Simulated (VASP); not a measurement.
Level of theory: PBE GGA, VASP's PBE PAW potentials (set 64) (plane waves; VASP).

The input files of a VASP run:

**POSCAR**
```
ZrSe2
1
    1.8850000000    -3.2649160000     0.0000000000
    1.8850000000     3.2649160000     0.0000000000
    0.0000000000     0.0000000000     6.1400000000
Zr Se
1 2
Direct
  0.0000000000   0.0000000000   0.0000000000
  0.3333330000   0.6666670000   0.2550000000
  0.6666670000   0.3333330000   0.7450000000
```

**KPOINTS**
```
Automatic mesh
0
Gamma
7 7 4
0 0 0
```

### INCAR
```
SYSTEM  =  ZrSe2
PREC  =  Accurate; ENCUT  =  400; LREAL  =  .FALSE.
LASPH  =  .TRUE.
EDIFF  =  1E-6; NELM  =  100; ALGO  =  Fast
LMAXMIX  =  4
ISMEAR  =  0; SIGMA  =  0.05
GGA  =  PE
ISIF  =  2
LWAVE  =  .FALSE.; LCHARG  =  .FALSE.
```

POTCAR, in this order: Zr_sv Se (PBE.64 set). Program: vasp_std.

Output

OUTCAR:
```
 ion  position               nearest neighbor table
   1  0.000  0.000  0.000-   2 2.68   3 2.68   3 2.68   2 2.68   3 2.68   2 2.68
   2  0.333  0.667  0.255-   1 2.68   1 2.68   1 2.68
   3  0.667  0.333  0.745-   1 2.68   1 2.68   1 2.68
  LATTYP: Found a hexagonal cell.
 ALAT       =     3.7700001972
 C/A-ratio  =     1.6286471297
 Subroutine PRICEL returns:
 Original cell was already a primitive cell.
 Subroutine GETGRP returns: Found 12 space group operations
The static configuration has the point symmetry D_3d.
The dynamic configuration has the point symmetry D_3d.
 Subroutine INISYM returns: Found 12 space group operations
 Subroutine IBZKPT returns following result:
 Found     28 irreducible k-points:

 Following reciprocal coordinates:
            Coordinates               Weight
  0.000000  0.000000  0.000000      1.000000
  0.142857  0.000000  0.000000      6.000000
  0.285714  0.000000  0.000000      6.000000
  0.428571  0.000000  0.000000      6.000000
  0.142857  0.142857  0.000000      6.000000
  0.285714  0.142857  0.000000     12.000000
  0.428571  0.142857  0.000000      6.000000
  0.285714  0.285714  0.000000      6.000000
  0.000000  0.000000  0.250000      2.000000
  0.142857  0.000000  0.250000      6.000000
  0.000000  0.142857  0.250000      6.000000
  0.285714  0.000000  0.250000      6.000000
  0.000000  0.285714  0.250000      6.000000
  0.428571  0.000000  0.250000      6.000000
  0.000000  0.428571  0.250000      6.000000
  0.142857  0.142857  0.250000     12.000000
  0.285714  0.142857  0.250000     12.000000
 -0.142857  0.428571  0.250000     12.000000
  0.428571  0.142857  0.250000     12.000000
  0.285714  0.285714  0.250000     12.000000
  0.000000  0.000000  0.500000      1.000000
  0.142857  0.000000  0.500000      6.000000
...
```

### OSZICAR
```
       N       E                     dE             d eps       ncg     rms          rms(c)
DAV:   1     0.148285298184E+03    0.14829E+03   -0.10322E+04   896   0.112E+03
DAV:   2    -0.133288894065E+02   -0.16161E+03   -0.16040E+03  1200   0.278E+02
DAV:   3    -0.210088817666E+02   -0.76800E+01   -0.76706E+01  1584   0.567E+01
DAV:   4    -0.211208918040E+02   -0.11201E+00   -0.11200E+00  1200   0.649E+00
DAV:   5    -0.211227837489E+02   -0.18919E-02   -0.18919E-02  1408   0.678E-01    0.139E+01
RMM:   6    -0.195367893443E+02    0.15860E+01   -0.42143E+00  1015   0.111E+01    0.574E+00
RMM:   7    -0.195547213310E+02   -0.17932E-01   -0.14456E+00  1232   0.557E+00    0.222E+00
RMM:   8    -0.195642524026E+02   -0.95311E-02   -0.35196E-01  1163   0.347E+00    0.113E+00
RMM:   9    -0.195502862298E+02    0.13966E-01   -0.24256E-01  1300   0.265E+00    0.663E-01
RMM:  10    -0.195474393651E+02    0.28469E-02   -0.53542E-02  1328   0.135E+00    0.284E-01
RMM:  11    -0.195488781903E+02   -0.14388E-02   -0.21616E-02  1443   0.714E-01    0.188E-01
RMM:  12    -0.195492821418E+02   -0.40395E-03   -0.54501E-03  1473   0.409E-01    0.398E-02
RMM:  13    -0.195494923386E+02   -0.21020E-03   -0.20230E-03  1540   0.178E-01    0.363E-02
RMM:  14    -0.195495674737E+02   -0.75135E-04   -0.67938E-04  1548   0.108E-01    0.341E-02
RMM:  15    -0.195496035180E+02   -0.36044E-04   -0.31091E-04  1468   0.943E-02    0.947E-02
RMM:  16    -0.195496112860E+02   -0.77681E-05   -0.14622E-04  1353   0.104E-01    0.273E-02
RMM:  17    -0.195496189672E+02   -0.76811E-05   -0.63346E-05  1500   0.559E-02    0.295E-02
RMM:  18    -0.195496203790E+02   -0.14118E-05   -0.23625E-05  1325   0.263E-02    0.238E-02
RMM:  19    -0.195496207415E+02   -0.36255E-06   -0.77505E-06  1141   0.168E-02
   1 F= -.19549621E+02 E0= -.19549621E+02  d E =-.353124E-07
```

File OUTCAR:
```
------------------------ aborting loop because EDIFF is reached ----------------------------------------
  FORCE on cell =-STRESS in cart. coord.  units (eV):
  Direction    XX          YY          ZZ          XY          YZ          ZX
  --------------------------------------------------------------------------------------
  Total        1.0802735      1.0802736      1.4867658      0.0000000      0.0000000      0.0000000
  in kB       22.9014275     22.9014307     31.5189255      0.0000000      0.0000000      0.0000000
  external PRESSURE =      25.7739279 kB  Pullay stress =       0.0000000 kB
  volume of cell :       75.58
      direct lattice vectors                 reciprocal lattice vectors
     1.885000000 -3.264916000  0.000000000     0.265251989 -0.153143297  0.000000000
     1.885000000  3.264916000  0.000000000     0.265251989  0.153143297  0.000000000
     0.000000000  0.000000000  6.140000000     0.000000000  0.000000000  0.162866450
  FREE ENERGIE OF THE ION-ELECTRON SYSTEM (eV)
  ---------------------------------------------------
  free  energy   TOTEN  =       -19.5496207415 eV

  energy  without entropy=      -19.5496207062  energy(sigma->0) =      -19.54962072
```
(Selected blocks of OUTCAR.)

File OUTCAR:
```
 val. band max:        4.5237960712   @ k =   0.0000   0.0000   0.0000

 cond. band min:       4.8381932422   @ k =   0.4286   0.0000   0.5000


 Fermi energy:         4.6741870729

 k-point     1 :       0.0000    0.0000    0.0000
  band No.  band energies     occupation
      1     -44.9657      2.00000
      2     -23.0243      2.00000
      3     -22.9058      2.00000
      4     -22.9058      2.00000
      5      -8.7986      2.00000
      6      -7.4974      2.00000
      7      -0.3165      2.00000
      8       1.7944      2.00000
      9       1.7944      2.00000
     10       4.4698      2.00000
     11       4.4698      2.00000
     12       4.5238      1.99998
     13       5.5485      0.00000
     14       5.5485      0.00000
     15       5.9913      0.00000
     16       9.2941      0.00000

 k-point     2 :       0.1429    0.0000    0.0000
  band No.  band energies     occupation
      1     -44.9632      2.00000
      2     -23.0155      2.00000
      3     -22.9434      2.00000
      4     -22.9138      2.00000
      5      -8.6134      2.00000
      6      -7.5153      2.00000
      7      -0.0342      2.00000
      8       1.5353      2.00000
      9       1.8940      2.00000
     10       3.0857      2.00000
     11       3.8663      2.00000
     12       4.3979      2.00000
     13       5.5579      0.00000
     14       6.1607      0.00000
     15       6.3252      0.00000
     16       8.3898      0.00000

 k-point     3 :       0.2857    0.0000    0.0000
  band No.  band energies     occupation
      1     -44.9576      2.00000
      2     -23.0277      2.00000
      3     -22.9944      2.00000
      4     -22.9318      2.00000
      5      -8.1642      2.00000
      6      -7.5509      2.00000
      7       0.6304      2.00000
      8       1.1368      2.00000
      9       1.4740      2.00000
     10       2.0359      2.00000
     11       3.2796      2.00000
     12       3.5193      2.00000
     13       5.2380      0.00000
...
```

The compound is ZrSe2 in the 1T layered structure. The cell was not relaxed at this level. The run is one of a series of settings (ALGO = Fast against the base run), some of them coarse on purpose.
